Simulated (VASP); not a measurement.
VASP runs on Tl in a double-hcp stacking (space group P6_3/mmc, four atoms per cell; thallium's ordinary phase is plain hcp) share one base input (PBE GGA, plane waves, VASP's PBE PAW potentials (set 64)) and change the settings named in each case.

### KPOINTS
```
kpoints
0
gamma
  11 11 3
0 0 0
```

File POSCAR:
```
Tl
1
    3.4770620000     0.0000000000     0.0000000000
   -1.7385310000     3.0112240000     0.0000000000
    0.0000000000     0.0000000000    11.1642100000
Tl
4
Direct
  0.0000000000   0.0000000000   0.0000000000
  0.0000000000   0.0000000000   0.5000000000
  0.3333330000   0.6666670000   0.2500000000
  0.6666670000   0.3333330000   0.7500000000
```

### INCAR
```
SYSTEM  =  Tl
PREC  =  Accurate; ENCUT  =  300; LREAL  =  .False.
LASPH  =  .True.
EDIFF  =  1E-6; NELM  =  100; ALGO  =  Normal
LMAXMIX  =  4
ISMEAR  =  -1; SIGMA  =  0.1
GGA  =  PE
ISIF  =  2
LWAVE  =  .False.; LCHARG  =  .False.
```

POTCAR, in this order: Tl_d (PBE.64 set). Program: vasp_std.

```csv
change,E(σ→0) (eV/atom),pressure (GPa),−TS (eV)
base run,-2.2073,1.58,-0.0671
"GGA removed, POTCAR Tl_d (LDA.64 set)",-2.9144,-3.03,-0.0672
"GGA_COMPAT = .FALSE., LNONCOLLINEAR = .TRUE., LSORBIT = .TRUE., MAGMOM = 0.0 0.0 0.0 0.0 0.0 0.0 0.0 0.0 0.0 0.0 0.0 0.0, program vasp_ncl",-2.5069,___,___
KPOINTS 2×2×1 Γ-centred mesh,-2.8906,-0.33,-0.1000
```

**Question.** Complete the blanks.

**Answer.** 
- GGA_COMPAT = .FALSE., LNONCOLLINEAR = .TRUE., LSORBIT = .TRUE., MAGMOM = 0.0 0.0 0.0 0.0 0.0 0.0 0.0 0.0 0.0 0.0 0.0 0.0, program vasp_ncl, pressure (GPa): 1.23
- GGA_COMPAT = .FALSE., LNONCOLLINEAR = .TRUE., LSORBIT = .TRUE., MAGMOM = 0.0 0.0 0.0 0.0 0.0 0.0 0.0 0.0 0.0 0.0 0.0 0.0, program vasp_ncl, −TS (eV): -0.0689

Energies of different potentials or functionals have different zeros.  Unless said otherwise, spin-orbit coupling is left out, though it shifts the bands of the heavy elements here. At 300 eV the pressure can carry a Pulay error.

Left out are runs that ran out of time, are held back, or changed the cell or the kind of run, fixed moments of cells without a moment, rows past the twelfth, gaps on odd meshes, pressures of charged cells and columns that move by less than the noise.

The structure comes from a computed database's Tl entry; how it stands against other phases isn't given here. The cell was not relaxed at this level, its lattice was scaled by up to 2.5 %.
